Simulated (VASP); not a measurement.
Data:

```xyz
2
Lattice="2.9497 0.0000 0.0000 0.0000 2.9497 0.0000 0.0000 0.0000 2.9497" Properties=species:S:1:pos:R:3 pbc="T T T"
Ti     0.0000     0.0000     0.0000
Co     1.4748     1.4748     1.4748
```

These are r2SCAN meta-GGA, VASP's PBE PAW potentials (set 64) (plane waves; VASP) values and carry that method's errors. Numerical set-up: 480 eV cut-off, 12×12×12 Γ-centred mesh, first-order Methfessel-Paxton smearing of 0.10 eV, potentials Ti_sv Co.

Each row applies one change to this cell, which was relaxed at other settings and keeps the small stress of the first row; at a fixed cut-off the stress holds a Pulay part, so it need not integrate to ΔE exactly. Stress is in GPa, positive when the cell is compressed.

| change | ΔE (meV/atom) | σxx | σyy | σzz | largest shear component, with its sign (GPa) | largest force (eV/Å) |
|---|---|---|---|---|---|---|
| none | 0.0 | 0.42 | 0.42 | 0.42 | 0.00 | 0.000 |
| atom 1 (Ti) moved by 0.200 Å along y | 50.2 | 3.63 | 1.19 | 3.63 | 0.00 | 0.986 |
| isotropic strain of +2.0 % | 23.2 | -9.72 | -9.72 | -9.72 | 0.00 | 0.000 |
| isotropic strain of +1.0 % | 5.3 | -4.99 | -4.99 | -4.99 | 0.00 | 0.000 |
| atom 1 (Ti) moved by -0.075 Å along z | 7.2 | 0.87 | 0.87 | 0.60 | 0.00 | 0.384 |

Failed runs are left out, and for metals the shear rows, which the mesh's noise covers.

The compound is TiCo in the CsCl type structure. The run is not spin-polarised, so no magnetic state was tried. The electron count is odd and the run is not spin-polarised, which forces a metal.
